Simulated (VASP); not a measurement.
Data:

```yaml
crystal:
  lattice:
    - [0.00000, 2.82281, 2.82281]
    - [2.82281, 0.00000, 2.82281]
    - [2.82281, 2.82281, 0.00000]
  atoms:
    - { symbol: K, position: [0.00000, 0.00000, 0.00000] }
    - { symbol: H, position: [0.50000, 0.50000, 0.50000] }
```

Level of theory: r2SCAN meta-GGA, VASP's PBE PAW potentials (set 64) (plane waves; VASP). Numerical set-up: 400 eV cut-off, 9×9×9 Γ-centred mesh, tetrahedra with Blöchl corrections, potentials K_sv H.

Problem. Give the energies of bands 5 to 8 at the high-symmetry points, in eV from the valence-band maximum.

Solution. 
| band | Γ | X | U | L | W |
|---|---|---|---|---|---|
| 5 | -1.91 | -0.43 | -0.19 | 0.00 | -0.16 |
| 6 | 8.37 | 5.86 | 5.52 | 3.88 | 5.80 |
| 7 | 8.37 | 5.92 | 5.83 | 7.74 | 5.80 |
| 8 | 8.37 | 10.36 | 8.91 | 7.74 | 7.70 |

The gap is direct, 3.88 eV, from the valence maximum at L to the conduction minimum at L.

The structure comes from a computed database's KH entry (Fm-3m); how it stands against other phases isn't given here. It was relaxed first.
